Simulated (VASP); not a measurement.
# Cs2RbMg2Cl7 (a cell with a defect) in VASP: further runs, part 2 of 2

VASP 6.6.1. Earlier steps stand in the parts before.

**4. Single point, PBEsol**

The input, INCAR:

```
  PREC = Accurate
  ENCUT = 520
  EDIFF = 1E-7
  ISMEAR = -1
  SIGMA = 0.1
  LREAL = False
  LASPH = True
  NELM = 60
  ALGO = Fast
  ISIF = 2
  LWAVE = False
  LCHARG = False
  GGA = PS
  NBANDS = 52
```

The input, KPOINTS:

```
Automatic mesh
0
Gamma
  3 3 1
```

The input, POSCAR:

```
Cs2RbMg2Cl7
1.0
   -0.0224380000      5.1932850000     -0.0049130000
    5.1908070000     -0.0224380000     -0.0106820000
    2.6120010000      2.5982170000    -13.5491390000
Cl Mg Rb Cs
7 2 1 2
Direct
    0.4746069361      0.4690444619      1.0214463755
    0.5872719545      0.0671886924      0.7959754508
    0.1008344206      0.6478941942      0.8191554308
    0.3805285769      0.8948118055      0.2022257712
    0.8925765264      0.4046341208      0.1944363749
    0.3687495806      0.2922698323      0.3985364905
    0.6908085485      0.7409141262      0.6319044784
    0.3621243956      0.3717717518      0.2128781480
    0.5977796753      0.5606978716      0.8120883352
    0.1962815623      0.1221984896      0.6373762454
    0.7501898328      0.8225620097      0.3853077092
    0.0918274110      1.0097723311      0.9749552694
```

Potentials or basis: VASP PAW PBE potentials, release 64 (Cl, Mg, Rb_sv, Cs_sv).

Launch:

```bash
$ cat potpaw_PBE.64/Cl/POTCAR potpaw_PBE.64/Mg/POTCAR potpaw_PBE.64/Rb_sv/POTCAR potpaw_PBE.64/Cs_sv/POTCAR > POTCAR
$ mpirun -np 1 vasp_std > vasp.out
```

OUTCAR:

```text
PREC = Accurate
   ENCUT = 520
   EDIFF = 1E-7
   ISMEAR = -1
   LREAL = False
   LASPH = True
   NELM = 60
   ISIF = 2
   GGA = PS

 ion  position               nearest neighbor table
   1  0.475  0.469  0.021-   8 2.59   9 2.84
   2  0.587  0.067  0.796-   9 2.60   9 2.61  10 3.26  10 3.49
   3  0.101  0.648  0.819-   9 2.61   9 2.67  10 3.16  10 4.05
   4  0.381  0.895  0.202-   8 2.51   8 2.69
   5  0.893  0.405  0.194-   8 2.50   8 2.72
   6  0.369  0.292  0.399-   8 2.57  10 3.25
   7  0.691  0.741  0.632-   9 2.48  10 3.25  10 3.29  10 4.08  10 4.16
   8  0.362  0.372  0.213-   5 2.50   4 2.51   6 2.57   1 2.59   4 2.69   5 2.72
   9  0.598  0.561  0.812-   7 2.48   2 2.60   3 2.61   2 2.61   3 2.67   1 2.84  10 4.26  10 4.30
                            10 4.41  10 4.50
  10  0.196  0.122  0.637-   3 3.16   7 3.25   6 3.25   2 3.26   7 3.29   2 3.49   3 4.05   7 4.08
                             7 4.16   9 4.26   9 4.30   9 4.41   9 4.50
  11  0.750  0.823  0.385-
  12  0.092  0.010  0.975-

  LATTYP: Found a triclinic cell.
 ALAT       =     5.1908664865
 B/A-ratio  =     1.4084250881
 C/A-ratio  =     3.3710142008
 COS(alpha) =     0.0029909498
 COS(beta)  =     0.4519957521
 COS(gamma) =     0.7038747086

  Lattice vectors:

 A1 = (  -5.1908070000,   0.0224380000,   0.0106820000)
 A2 = (  -5.1683690000,  -5.1708470000,   0.0155950000)
 A3 = (  -7.8476840000,   7.8107910000,  13.5499950000)

Analysis of symmetry for initial positions (statically):
=====================================================================
 Subroutine PRICEL returns:
 Original cell was already a primitive cell.

 Routine SETGRP: Setting up the symmetry group for a
 triclinic supercell.

 Subroutine GETGRP returns: Found  1 space group operations
 (whereof  1 operations were pure point group operations)
 out of a pool of  2 trial point group operations.

The static configuration has the point symmetry C_1 .

Analysis of symmetry for dynamics (positions and initial velocities):
=====================================================================
 Subroutine PRICEL returns:
 Original cell was already a primitive cell.

 Routine SETGRP: Setting up the symmetry group for a
 triclinic supercell.

 Subroutine GETGRP returns: Found  1 space group operations
 (whereof  1 operations were pure point group operations)
 out of a pool of  2 trial point group operations.

The dynamic configuration has the point symmetry C_1 .

 Subroutine INISYM returns: Found  1 space group operations
 (whereof  1 operations are pure point group operations),
 and found     1 'primitive' translations

----------------------------------------------------------------------------------------

                                     Primitive cell

  volume of cell :     365.0299

  direct lattice vectors                    reciprocal lattice vectors
    -0.022438000  5.193285000 -0.004913000     0.000908884  0.192595381  0.037107790
     5.190807000 -0.022438000 -0.010682000     0.192728825  0.000868007  0.037320685
     2.612001000  2.598217000-13.549139000    -0.000152275 -0.000070521 -0.073848307

[... 66 lines left out ...]
   number of dos      NEDOS =    301   number of ions     NIONS =     12
   total plane-waves  NPLWV = 172800
   dimension x,y,z NGX =    40 NGY =   40 NGZ =  108
   dimension x,y,z NGXF=    80 NGYF=   80 NGZF=  216
   ions per type =               7   2   1   2
   NGX,Y,Z   is equivalent  to a cutoff of  12.80, 12.81, 12.79 a.u.
   NGXF,Y,Z  is equivalent  to a cutoff of  25.61, 25.62, 25.57 a.u.
 SYSTEM =  unknown system
   PREC   = accura    normal or accurate (medium, high low for compatibility)
   ISTART =      0    job   : 0-new  1-cont  2-samecut
   ICHARG =      2    charge: 1-file 2-atom 10-const
   ISPIN  =      1    spin polarized calculation?
   LNONCOLLINEAR =      F non collinear calculations
   LSORBIT =      F    spin-orbit coupling
   LASPH  =      T    aspherical Exc in radial PAW
   ENCUT  =  520.0 eV  38.22 Ry    6.18 a.u.   9.66  9.65 26.11*2*pi/ulx,y,z
   NELM   =     60;   NELMIN=  2; NELMDL= -5     # of ELM steps
   EDIFF  = 0.1E-06   stopping-criterion for ELM
   LREAL  =      F    real-space projection
   EDIFFG = 0.1E-05   stopping-criterion for IOM
   NSW    =      0    number of steps for IOM
   IBRION =     -1    ionic relax: 0-MD 1-quasi-New 2-CG
   NFREE  =      0    steps in history (QN), initial steepest desc. (CG)
   ISIF   =      2    stress and relaxation
   ISYM   =      2    0-nonsym 1-usesym 2-fastsym
   POTIM  = 0.5000    time-step for ionic-motion
   TEBEG  =    0.0;   TEEND  =   0.0 temperature during run
   PSTRESS=    0.0 pullay stress
   NELECT =      80.0000    total number of electrons
   NUPDOWN=      -1.0000    fix difference up-down
   EMIN   =  10.00;   EMAX   =-10.00  energy-range for DOS
   EFERMI =   0.00;   METHOD = LEGACY
   ISMEAR =    -1;   SIGMA  =   0.10  broadening in eV -4-tet -1-fermi 0-gaus
   EFERMI_NEDOS =   21; number of points for ismear=-14 and -15
   IALGO  =     68    algorithm
   IMIX   =      4    mixing-type and parameters
     AMIX     =   0.40;   BMIX     =  1.00
     AMIX_MAG =   1.60;   BMIX_MAG =  1.00
  volume/ion in A,a.u.               =      30.42       205.28
  Fermi-wavevector in a.u.,A,eV,Ry     =   0.987026  1.865209 13.255079  0.974221
  Thomas-Fermi vector in A             =   2.118450
   LORBIT       =      0    0 simple, 1 ext, 2 COOP (PROOUT), +10 PAW based schemes
   GGA     = PS    functional components
   LHFCALC =     F    Hartree Fock is set to
   AEXX    =    0.0000 exact exchange contribution
   IVDW    =     0    specifies the selected vdW correction
   LEPSILON=     F    determine dielectric tensor
   LRPA    =     F    only Hartree local field effects (RPA)
 non-spin polarized calculation
 RMM-DIIS sequential band-by-band and
  energy-cutoff  :      520.00
  volume of cell :      365.03
 maximum number of plane-waves:      9897
 NGX is ok and might be reduce to    40
   NGX = 19   NGY = 19   NGZ = 53

 number of electron      79.9999997 magnetization

 Free energy of the ion-electron system (eV)
  ---------------------------------------------------
  ext. energy  EPLUGINS =         0.00000000
  ---------------------------------------------------
  free energy    TOTEN  =       -42.59368541 eV

  energy without entropy =      -42.59368535  energy(sigma->0) =      -42.59368538

 E-fermi :   1.5047     XC(G=0):  -8.0721

 val. band max:       -0.3224992591   @ k =  -0.3333   0.3333  -0.0000
 cond. band min:       3.1555965769   @ k =   0.0000   0.0000   0.0000
 fundamental gap:      3.4780958359
 Fermi energy:         1.5046745315

 k-point     1 :       0.0000    0.0000    0.0000
  band No.  band energies     occupation
      1     -25.1894      2.00000
      2     -19.4346      2.00000
      3     -19.3256      2.00000
      4     -14.3605      2.00000
      5     -13.7485      2.00000
      6     -13.4140      2.00000
[... 264 lines left out ...]
     51       7.3039      0.00000
     52       7.6084      0.00000

------------------------ aborting loop because EDIFF is reached ----------------------------------------

  FORCE on cell =-STRESS in cart. coord.  units (eV):
  Direction    XX          YY          ZZ          XY          YZ          ZX
  --------------------------------------------------------------------------------------
  -------------------------------------------------------------------------------------
  Total       -1.6865176     -2.9148585     -2.6980717      0.2557748      1.0266894     -1.3300208
  in kB       -7.4024090    -12.7938034    -11.8422896      1.1226387      4.5063123     -5.8376845
  external PRESSURE =     -10.6795007 kB  Pullay stress =       0.0000000 kB

 VOLUME and BASIS-vectors are now :
 -----------------------------------------------------------------------------
  energy-cutoff  :      520.00
  volume of cell :      365.03
      direct lattice vectors                 reciprocal lattice vectors
    -0.022438000  5.193285000 -0.004913000     0.000908884  0.192595381  0.037107790
     5.190807000 -0.022438000 -0.010682000     0.192728825  0.000868007  0.037320685
     2.612001000  2.598217000-13.549139000    -0.000152275 -0.000070521 -0.073848307

 POSITION                                       TOTAL-FORCE (eV/Angst)
 -----------------------------------------------------------------------------------
      2.48009      2.50997     -0.29792         0.089143      0.243022      0.805388
      2.41468      5.11648    -10.78839         1.149753      0.453601     -0.334570
      5.50047      2.63747    -11.10627        -1.013853     -0.270700      0.200431
      5.16447      2.48154     -2.75141        -0.092775     -0.061469     -0.182067
      2.58822      5.13151     -2.64315        -0.027554      0.088520     -0.239180
      2.54982      2.94395     -5.40476         0.147801     -0.629677      0.213802
      5.48098      5.21277     -8.57307        -0.697116      0.055506     -0.030807
      2.47771      2.42538     -2.89007         0.132406      0.191764      0.180389
      5.01824      5.20184    -11.01202         0.173562      0.068167     -0.065152
      2.29473      2.67265     -8.63817         0.185493     -0.099621      0.085845
      5.25935      4.87861     -5.23306        -0.239688      0.426407      0.413414
      2.59525      3.00981    -13.21036         0.192829     -0.465520     -1.047493
 -----------------------------------------------------------------------------------
    total drift:                               -0.001081     -0.000365     -0.000557

  FREE ENERGIE OF THE ION-ELECTRON SYSTEM (eV)
  ---------------------------------------------------
  free  energy   TOTEN  =       -42.5936854069 eV

  energy  without entropy=      -42.5936853504  energy(sigma->0) =      -42.59368538
```

It took 5.4 min on 1 thread of Intel Xeon Platinum 8488C (Sapphire Rapids), shared host; peak memory 0.47 GiB.

Results:

| Quantity | Value |
| --- | --- |
| Free energy | -42.5937 eV |
| Pressure | -1.1 GPa |
| Largest force | 1.280 eV/Å |
| Band gap on the k mesh | 3.48 eV, indirect (least direct gap 3.69 eV) |

Forces on the atoms (eV/Å):
```
Cl   0.089  0.243  0.805
Cl   1.150  0.454 -0.335
Cl  -1.014 -0.271  0.200
Cl  -0.093 -0.061 -0.182
Cl  -0.028  0.089 -0.239
Cl   0.148 -0.630  0.214
Cl  -0.697  0.056 -0.031
Mg   0.132  0.192  0.180
Mg   0.174  0.068 -0.065
Rb   0.185 -0.100  0.086
Cs  -0.240  0.426  0.413
Cs   0.193 -0.466 -1.047
```

Levels at points of the mesh, in eV from the valence-band top:
| k point | band 37 | band 38 | band 39 | band 40 | band 41 | band 42 | band 43 | band 44 |
| --- | --- | --- | --- | --- | --- | --- | --- | --- |
| (0.00, 0.00, 0.00) | -0.52 | -0.39 | -0.25 | -0.21 | 3.48 | 4.82 | 5.12 | 6.13 |

Caveat: the PAW data sets were made with another functional, which shifts forces and pressure a little; spin-orbit coupling is left out, which moves the levels of the heavy elements. PBEsol gaps usually lie below the measured ones, often by a third to a half.
